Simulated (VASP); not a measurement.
Method: PBE GGA, VASP's PBE PAW potentials (set 64) (plane waves; VASP).

VASP ran on this input.

File KPOINTS:
```
Regular mesh
0
G
 1 1 1
```

**INCAR**
```
LMAXMIX  =  4
LWAVE  =  T
LCHARG  =  F
ISYM  =  0
SIGMA  =  0.05   # width (eV)
LREAL  =  Auto
PREC  =  Normal
NSW  =  60   # most ionic steps
ISIF  =  2
NELECT  =  646.0
GGA  =  PE   # PBE
EDIFFG  =  -0.03
LASPH  =  T
ALGO  =  Fast   # Davidson, then RMM-DIIS
ENCUT  =  400   # plane-wave cut-off (eV)
NELMIN  =  4
EDIFF  =  1E-5   # SCF stop (eV)
IBRION  =  2   # conjugate gradients
SYSTEM  =  Zn36NO35
ISMEAR  =  0   # Gaussian
NELM  =  100
```

POSCAR:
```
Zn36NO35
1.0
  4.9323206973  -8.5430314063   0.0000000000
  4.9323206973   8.5430314063   0.0000000000
  0.0000000000   0.0000000000  10.5847754337
Zn O N
36 35 1
Cart
  1.6441052550  -0.9492247626   2.6461938584
  1.6441052550   0.9492247626   0.0000000000
  1.6441052550  -0.9492247626   7.9385815753
  1.6441052550   0.9492247626   5.2923877169
  3.2882105100   1.8984495252   2.6461938584
  3.2882154423   3.7969075934   0.0000000000
  3.2882105100   1.8984495252   7.9385815753
  3.2882154423   3.7969075934   5.2923877169
  4.9323206973   4.7461323560   2.6461938584
  4.9323206973   6.6445818811   0.0000000000
  4.9323206973   4.7461323560   7.9385815753
  4.9323206973   6.6445818811   5.2923877169
  3.2882154423  -3.7969075934   2.6461938584
  3.2882105100  -1.8984495252   0.0000000000
  3.2882154423  -3.7969075934   7.9385815753
  3.2570135816  -1.8755114858   5.3396381544
  4.9474629218  -0.9496091990   2.6053260405
  4.9323206973   0.9492333056   0.0000000000
  4.9323206973  -0.9492333056   7.9385815753
  4.8817594778   0.9213061359   5.2923559625
  6.5764308846   1.8984495252   2.6461938584
  6.5764259523   3.7969075934   0.0000000000
  6.5764308846   1.8984495252   7.9385815753
  6.5764259523   3.7969075934   5.2923877169
  4.9323206973  -6.6445818811   2.6461938584
  4.9323206973  -4.7461323560   0.0000000000
  4.9323206973  -6.6445818811   7.9385815753
  4.9323206973  -4.7461323560   5.2923877169
  6.5764259523  -3.7969075934   2.6461938584
  6.5764308846  -1.8984495252   0.0000000000
  6.5764259523  -3.7969075934   7.9385815753
  6.6145774529  -1.9269490779   5.3106464545
  8.2205361396  -0.9492247626   2.6461938584
  8.2205361396   0.9492247626   0.0000000000
  8.2205361396  -0.9492247626   7.9385815753
  8.2205361396   0.9492247626   5.2923877169
  1.6441052550  -0.9492247626   4.6678859663
  1.6441052550   0.9492247626   2.0216921078
  1.6441052550  -0.9492247626   9.9602736831
  1.6441052550   0.9492247626   7.3140798247
  3.2882105100   1.8984495252   4.6678859663
  3.2882154423   3.7969075934   2.0216921078
  3.2882105100   1.8984495252   9.9602736831
  3.2882154423   3.7969075934   7.3140798247
  4.9323206973   4.7461323560   4.6678859663
  4.9323206973   6.6445818811   2.0216921078
  4.9323206973   4.7461323560   9.9602736831
  4.9323206973   6.6445818811   7.3140798247
  3.2882154423  -3.7969075934   4.6678859663
  3.2882105100  -1.8984495252   2.0216921078
  3.2882154423  -3.7969075934   9.9602736831
  3.2882105100  -1.8984495252   7.3140798247
  4.9323206973   0.9492333056   2.0216921078
  4.9323206973  -0.9492333056   9.9602736831
  4.9323206973   0.9492333056   7.3140798247
  6.5764308846   1.8984495252   4.6678859663
  6.5764259523   3.7969075934   2.0216921078
  6.5764308846   1.8984495252   9.9602736831
  6.5764259523   3.7969075934   7.3140798247
  4.9323206973  -6.6445818811   4.6678859663
  4.9323206973  -4.7461323560   2.0216921078
  4.9323206973  -6.6445818811   9.9602736831
  4.9323206973  -4.7461323560   7.3140798247
  6.5764259523  -3.7969075934   4.6678859663
  6.5764308846  -1.8984495252   2.0216921078
  6.5764259523  -3.7969075934   9.9602736831
  6.5764308846  -1.8984495252   7.3140798247
  8.2205361396  -0.9492247626   4.6678859663
  8.2205361396   0.9492247626   2.0216921078
  8.2205361396  -0.9492247626   9.9602736831
  8.2205361396   0.9492247626   7.3140798247
  4.9465899011  -0.9659691041   4.7090713275
```

POTCAR, in this order: Zn O N (PBE.64 set). Program: vasp_gam.

What VASP printed:

### OSZICAR
```
...
RMM:  12    -0.319603040795E+03    0.17741E-01   -0.58892E-02   777   0.367E-01    0.125E+00
RMM:  13    -0.319599524991E+03    0.35158E-02   -0.30492E-02   792   0.267E-01    0.477E-01
RMM:  14    -0.319601530329E+03   -0.20053E-02   -0.67792E-03   781   0.146E-01    0.328E-01
RMM:  15    -0.319602635049E+03   -0.11047E-02   -0.31249E-03   787   0.109E-01    0.189E-01
RMM:  16    -0.319602635507E+03   -0.45780E-06   -0.74765E-04   808   0.529E-02    0.977E-02
RMM:  17    -0.319602884595E+03   -0.24909E-03   -0.51328E-04   788   0.413E-02    0.561E-02
RMM:  18    -0.319602897271E+03   -0.12676E-04   -0.10248E-04   681   0.195E-02    0.185E-02
RMM:  19    -0.319602905139E+03   -0.78681E-05   -0.27294E-05   522   0.947E-03
   1 F= -.31960291E+03 E0= -.31956647E+03  d E =-.319603E+03
       N       E                     dE             d eps       ncg     rms          rms(c)
DAV:   1    -0.319692773220E+03   -0.89876E-01   -0.53488E+01   864   0.131E+01    0.144E+00
RMM:   2    -0.319784484860E+03   -0.91712E-01   -0.79855E-01   776   0.188E+00    0.154E+00
RMM:   3    -0.319764620156E+03    0.19865E-01   -0.10343E-01   776   0.662E-01    0.723E-01
RMM:   4    -0.319762994966E+03    0.16252E-02   -0.17623E-02   815   0.282E-01    0.473E-01
RMM:   5    -0.319762525637E+03    0.46933E-03   -0.50695E-03   776   0.149E-01    0.302E-01
RMM:   6    -0.319762075552E+03    0.45008E-03   -0.18205E-03   778   0.882E-02    0.668E-02
RMM:   7    -0.319762117759E+03   -0.42207E-04   -0.49125E-04   803   0.441E-02    0.401E-02
RMM:   8    -0.319762118351E+03   -0.59130E-06   -0.10686E-04   695   0.182E-02    0.203E-02
RMM:   9    -0.319762116013E+03    0.23371E-05   -0.30759E-05   541   0.100E-02
   2 F= -.31976212E+03 E0= -.31972727E+03  d E =-.159211E+00
       N       E                     dE             d eps       ncg     rms          rms(c)
DAV:   1    -0.319765730305E+03   -0.36120E-02   -0.21805E+01   840   0.835E+00    0.870E-01
RMM:   2    -0.319799767855E+03   -0.34038E-01   -0.31788E-01   776   0.119E+00    0.895E-01
RMM:   3    -0.319795448830E+03    0.43190E-02   -0.40448E-02   776   0.420E-01    0.471E-01
RMM:   4    -0.319794733429E+03    0.71540E-03   -0.68471E-03   812   0.178E-01    0.291E-01
RMM:   5    -0.319794562763E+03    0.17067E-03   -0.21167E-03   777   0.945E-02    0.179E-01
RMM:   6    -0.319794404641E+03    0.15812E-03   -0.68923E-04   778   0.548E-02    0.417E-02
RMM:   7    -0.319794415281E+03   -0.10641E-04   -0.16163E-04   755   0.254E-02    0.223E-02
RMM:   8    -0.319794415225E+03    0.56840E-07   -0.39060E-05   554   0.114E-02
   3 F= -.31979442E+03 E0= -.31976086E+03  d E =-.191510E+00
       N       E                     dE             d eps       ncg     rms          rms(c)
DAV:   1    -0.319793494006E+03    0.92128E-03   -0.74380E+00   832   0.514E+00    0.540E-01
RMM:   2    -0.319808368310E+03   -0.14874E-01   -0.16256E-01   776   0.837E-01    0.420E-01
RMM:   3    -0.319809415411E+03   -0.10471E-02   -0.20595E-02   776   0.306E-01    0.268E-01
RMM:   4    -0.319809607655E+03   -0.19224E-03   -0.31527E-03   795   0.121E-01    0.252E-01
RMM:   5    -0.319809081185E+03    0.52647E-03   -0.84535E-04   778   0.653E-02    0.151E-01
RMM:   6    -0.319808959291E+03    0.12189E-03   -0.32795E-04   776   0.379E-02    0.682E-02
RMM:   7    -0.319808963942E+03   -0.46511E-05   -0.14962E-04   741   0.217E-02    0.302E-02
RMM:   8    -0.319808963288E+03    0.65447E-06   -0.24609E-05   510   0.103E-02
   4 F= -.31980896E+03 E0= -.31977597E+03  d E =-.145481E-01
       N       E                     dE             d eps       ncg     rms          rms(c)
DAV:   1    -0.319808626926E+03    0.33702E-03   -0.35203E-01   864   0.112E+00    0.120E-01
RMM:   2    -0.319809367728E+03   -0.74080E-03   -0.80266E-03   776   0.186E-01    0.912E-02
RMM:   3    -0.319809423270E+03   -0.55542E-04   -0.10206E-03   776   0.681E-02    0.597E-02
RMM:   4    -0.319809434936E+03   -0.11667E-04   -0.15713E-04   749   0.273E-02    0.559E-02
RMM:   5    -0.319809408656E+03    0.26280E-04   -0.41846E-05   573   0.146E-02    0.330E-02
RMM:   6    -0.319809403410E+03    0.52457E-05   -0.15777E-05   468   0.857E-03
   5 F= -.31980940E+03 E0= -.31977654E+03  d E =-.149882E-01
       N       E                     dE             d eps       ncg     rms          rms(c)
DAV:   1    -0.319809110184E+03    0.29847E-03   -0.14078E+00   816   0.222E+00    0.232E-01
RMM:   2    -0.319812277658E+03   -0.31675E-02   -0.33813E-02   776   0.371E-01    0.162E-01
RMM:   3    -0.319812553428E+03   -0.27577E-03   -0.45642E-03   779   0.141E-01    0.118E-01
RMM:   4    -0.319812544289E+03    0.91398E-05   -0.54318E-04   778   0.530E-02    0.864E-02
RMM:   5    -0.319812489755E+03    0.54534E-04   -0.17042E-04   750   0.277E-02    0.691E-02
RMM:   6    -0.319812459125E+03    0.30630E-04   -0.53979E-05   624   0.149E-02    0.278E-02
RMM:   7    -0.319812460467E+03   -0.13422E-05   -0.26215E-05   516   0.966E-03
   6 F= -.31981246E+03 E0= -.31977935E+03  d E =-.305706E-02
       N       E                     dE             d eps       ncg     rms          rms(c)
DAV:   1    -0.319810706789E+03    0.17523E-02   -0.10145E+00   816   0.189E+00    0.205E-01
RMM:   2    -0.319813008808E+03   -0.23020E-02   -0.24646E-02   776   0.315E-01    0.141E-01
RMM:   3    -0.319813206619E+03   -0.19781E-03   -0.32996E-03   777   0.120E-01    0.977E-02
RMM:   4    -0.319813214231E+03   -0.76125E-05   -0.40453E-04   773   0.458E-02    0.753E-02
RMM:   5    -0.319813174900E+03    0.39331E-04   -0.13808E-04   729   0.239E-02    0.598E-02
RMM:   6    -0.319813151855E+03    0.23045E-04   -0.38018E-05   558   0.124E-02    0.241E-02
RMM:   7    -0.319813152620E+03   -0.76431E-06   -0.17827E-05   471   0.804E-03
   7 F= -.31981315E+03 E0= -.31977983E+03  d E =-.374921E-02
       N       E                     dE             d eps       ncg     rms          rms(c)
DAV:   1    -0.319813127972E+03    0.23883E-04   -0.93717E-01   832   0.183E+00    0.146E-01
RMM:   2    -0.319814458485E+03   -0.13305E-02   -0.14459E-02   776   0.248E-01    0.950E-02
RMM:   3    -0.319814548870E+03   -0.90385E-04   -0.18117E-03   776   0.910E-02    0.567E-02
RMM:   4    -0.319814566481E+03   -0.17611E-04   -0.24342E-04   764   0.346E-02    0.636E-02
RMM:   5    -0.319814533489E+03    0.32992E-04   -0.65195E-05   638   0.176E-02    0.303E-02
RMM:   6    -0.319814527532E+03    0.59565E-05   -0.22592E-05   494   0.971E-03
   8 F= -.31981453E+03 E0= -.31978132E+03  d E =-.137491E-02
       N       E                     dE             d eps       ncg     rms          rms(c)
DAV:   1    -0.319813778979E+03    0.75451E-03   -0.72213E-01   832   0.160E+00    0.132E-01
RMM:   2    -0.319814787147E+03   -0.10082E-02   -0.10972E-02   776   0.216E-01    0.866E-02
RMM:   3    -0.319814857825E+03   -0.70678E-04   -0.13796E-03   776   0.792E-02    0.509E-02
RMM:   4    -0.319814874037E+03   -0.16211E-04   -0.18975E-04   755   0.303E-02    0.576E-02
RMM:   5    -0.319814846278E+03    0.27759E-04   -0.51462E-05   591   0.156E-02    0.266E-02
RMM:   6    -0.319814842204E+03    0.40735E-05   -0.17051E-05   469   0.843E-03
   9 F= -.31981484E+03 E0= -.31978174E+03  d E =-.168958E-02
       N       E                     dE             d eps       ncg     rms          rms(c)
DAV:   1    -0.319814380463E+03    0.46581E-03   -0.10471E+00   840   0.193E+00    0.138E-01
RMM:   2    -0.319815662986E+03   -0.12825E-02   -0.13870E-02   776   0.245E-01    0.897E-02
RMM:   3    -0.319815746246E+03   -0.83260E-04   -0.17254E-03   777   0.887E-02    0.552E-02
RMM:   4    -0.319815757409E+03   -0.11164E-04   -0.21046E-04   756   0.332E-02    0.567E-02
RMM:   5    -0.319815733757E+03    0.23652E-04   -0.67239E-05   632   0.171E-02    0.336E-02
RMM:   6    -0.319815726352E+03    0.74053E-05   -0.22646E-05   496   0.929E-03
  10 F= -.31981573E+03 E0= -.31978280E+03  d E =-.884148E-03
```

File OUTCAR:
```
------------------------ aborting loop because EDIFF is reached ----------------------------------------
  FORCE on cell =-STRESS in cart. coord.  units (eV):
  Direction    XX          YY          ZZ          XY          YZ          ZX
  --------------------------------------------------------------------------------------
  Total      -31.3731835    -30.8375016    -32.4755053     -0.0127349      0.0008786     -0.0162463
  in kB      -56.3500386    -55.3878890    -58.3299422     -0.0228734      0.0015781     -0.0291802
  external PRESSURE =     -56.6892900 kB  Pullay stress =       0.0000000 kB
  volume of cell :      892.02
      direct lattice vectors                 reciprocal lattice vectors
     4.932320697 -8.543031406  0.000000000     0.101372159 -0.058527234  0.000000000
     4.932320697  8.543031406  0.000000000     0.101372159  0.058527234  0.000000000
     0.000000000  0.000000000 10.584775434     0.000000000  0.000000000  0.094475316
  FREE ENERGIE OF THE ION-ELECTRON SYSTEM (eV)
  ---------------------------------------------------
  free  energy   TOTEN  =      -319.8157263519 eV

  energy  without entropy=     -319.7498724586  energy(sigma->0) =     -319.78279941

 reached required accuracy - stopping structural energy minimisation
```
(Selected blocks of OUTCAR.)

File CONTCAR:
```
Zn36NO35
   1.00000000000000
     4.9323206972999998   -8.5430314063000008    0.0000000000000000
     4.9323206972999998    8.5430314063000008    0.0000000000000000
     0.0000000000000000    0.0000000000000000   10.5847754337000008
  Zn              O               N
    36    35     1
Direct
     0.2235653818499334    0.1118915231058352    0.2505160881030166
     0.1110724900975494    0.2222457905848869    0.0011796078916060
     0.2219096736592918    0.1112069564554014    0.7510638759287815
     0.1110038012541781    0.2220929453332531    0.5004526957771683
     0.2235743477024783    0.4450285931002075    0.2503337639219875
     0.1111492445480950    0.5555531143575650    0.0008754882688033
     0.2220696476546194    0.4440595541718428    0.7509145855812369
     0.1116996466639293    0.5558382490264834    0.5012002840411277
     0.2223034504905289    0.7778250297016543    0.2504829067350963
     0.1110856749461101    0.8888736544022778    0.0010544898691514
     0.2222216699719452    0.7777980486815427    0.7511512227285998
     0.1113877945805369    0.8888288697532875    0.5012699610114442
     0.5548794100673881    0.1116637009756491    0.2505715904914024
     0.4448267097288497    0.2229403684229059    0.9996571807515895
     0.5557983730468730    0.1110978238076991    0.7509540885527829
     0.4471148530761033    0.2272052627014386    0.5006455176087495
     0.5559724844770054    0.4444765426174581    0.2562862485251390
     0.4448061927050933    0.5552439381812215    0.9998252241846509
     0.5557249319439933    0.4444715652937258    0.7488840879377392
     0.4469989039555949    0.5523776333588002    0.5002509000679275
     0.5549075679707739    0.7764766575644919    0.2505077398844469
     0.4445585314039660    0.8889020662061106    0.0011007083928983
     0.5557175552228985    0.7777128545549039    0.7508897521313517
     0.4440244442720369    0.8883508013687893    0.5013218745924559
     0.8887382513042840    0.1110064893815054    0.2505609200480002
     0.7777079221425538    0.2222035884699289    0.0012653445385738
     0.8887534924410349    0.1110480180806689    0.7509835689953378
     0.7774527281537853    0.2223689811722558    0.5004153970919446
     0.8884938473420950    0.4451545009558908    0.2503866775789610
     0.7772967131714417    0.5553438255126202    0.9994955608001538
     0.8888765271176521    0.4441001367030172    0.7508731419108191
     0.7729131218856529    0.5527827146101516    0.5002404237957866
     0.8884247505770990    0.7766932220372632    0.2504397717990823
     0.7776291961988601    0.8887974704569982    0.0011796127502110
     0.8888161012052076    0.7780589259546868    0.7508650411853770
     0.7772858976976827    0.8879954619816215    0.5004598811424181
     0.2227272332372402    0.1106438011682192    0.4409574320462822
     0.1113629418298440    0.2223526992944275    0.1913668740355826
     0.2219780056274596    0.1109720267406863    0.9404429989117195
     0.1108907909487362    0.2221014324102475    0.6899993100951167
     0.2226593848027634    0.4451474849644098    0.4407747302822113
     0.1111866335391234    0.5553972779788136    0.1910292643817938
     0.2220885358699164    0.4443728190336803    0.9403204051166328
     0.1113154626865053    0.5557183602302157    0.6902412733675006
     0.2222006958732233    0.7777142099837129    0.4405221053499003
     0.1111248021178861    0.8891418333141098    0.1911697837988626
     0.2223197341344819    0.7778390392053270    0.9406754603747342
     0.1112048315471742    0.8888799853563856    0.6902579056146126
     0.5543850277699066    0.1101810576282325    0.4409704054183803
     0.4446753123849659    0.2225177544666513    0.1885317539003623
     0.5556160540069807    0.1108871877773909    0.9403340007526139
     0.4436379893757523    0.2206775237807314    0.6909131615201631
     0.4447275944845664    0.5554046707658087    0.1885953545815471
     0.5556347002898517    0.4445170801822102    0.9381004665244729
     0.4437351968508246    0.5561003322149740    0.6905958980066376
     0.5543409501014865    0.7768764524788603    0.4408645195102652
     0.4447305273597474    0.8889852075838718    0.1911408463917075
     0.5555733328219897    0.7779225471360142    0.9402559019949778
     0.4443332334810364    0.8887176622899010    0.6903384062827778
     0.8885683972129059    0.1107365557832880    0.4406319913102715
     0.7775496610170864    0.2224322061846929    0.1914227606466561
     0.8888109326094259    0.1110548853725187    0.9406832419254634
     0.7776906510407011    0.2221657145773295    0.6899714058544236
     0.8898906512612225    0.4454335628776372    0.4408325916740006
     0.7778441094112281    0.5556172733286137    0.1883657298341394
     0.8890748564911490    0.4442946333785766    0.9402650924527971
     0.7793335504190595    0.5563291943412196    0.6905802816356343
     0.8895386608462317    0.7772067902179675    0.4408710188104796
     0.7775069013765940    0.8884436411568382    0.1913284134469630
     0.8890802876856154    0.7781289374921416    0.9402532022582830
     0.7776584691681908    0.8888478422409266    0.6899781075458921
     0.5557645697920154    0.4441244380193271    0.4400786797304074
```

OUTCAR:
```
 val. band max:        0.9771527881   @ k =   0.0000   0.0000   0.0000

 cond. band min:       1.6724196172   @ k =   0.0000   0.0000   0.0000


 Fermi energy:         0.9797807048

 k-point     1 :       0.0000    0.0000    0.0000
  band No.  band energies     occupation
      1     -16.8970      2.00000
      2     -16.5861      2.00000
      3     -16.5743      2.00000
      4     -16.4925      2.00000
      5     -16.4913      2.00000
      6     -16.4804      2.00000
      7     -16.4792      2.00000
      8     -16.4715      2.00000
      9     -16.4041      2.00000
     10     -16.2972      2.00000
     11     -16.2962      2.00000
     12     -16.2935      2.00000
     13     -16.2925      2.00000
     14     -16.2816      2.00000
     15     -16.2803      2.00000
     16     -16.2764      2.00000
     17     -16.2760      2.00000
     18     -16.2577      2.00000
     19     -16.2567      2.00000
     20     -16.2538      2.00000
     21     -16.2450      2.00000
     22     -16.2201      2.00000
     23     -16.2025      2.00000
     24     -16.1254      2.00000
     25     -16.1248      2.00000
     26     -16.1077      2.00000
     27     -16.1075      2.00000
     28     -16.1052      2.00000
     29     -16.0898      2.00000
     30     -16.0894      2.00000
     31     -16.0866      2.00000
     32     -16.0861      2.00000
     33     -16.0819      2.00000
     34     -16.0812      2.00000
     35     -16.0759      2.00000
     36     -12.0562      2.00000
     37      -5.0340      2.00000
     38      -5.0198      2.00000
     39      -5.0195      2.00000
     40      -5.0191      2.00000
     41      -5.0149      2.00000
     42      -5.0141      2.00000
     43      -4.9939      2.00000
     44      -4.9938      2.00000
     45      -4.9920      2.00000
     46      -4.9916      2.00000
     47      -4.9905      2.00000
     48      -4.9762      2.00000
     49      -4.9193      2.00000
     50      -4.9174      2.00000
     51      -4.9173      2.00000
...
```

At this cut-off the stress carries a Pulay error, which pulls relaxed volumes low. The cell is charged, with a uniform compensating background. The supercell is sampled at Γ alone, which is coarse: total energies, pressure and levels can be off, energies of defects by several tenths of an eV.

The cell is a supercell with a defect, built from ZnO (wurtzite): N_O, charge +1. The run is not spin-polarised, so no state with unpaired spins was tried. The two holes are smeared over the top three valence levels, which hold 1.86, 1.08 and 1.06 electrons, so the printed band edges don't bound a gap between full and empty levels.
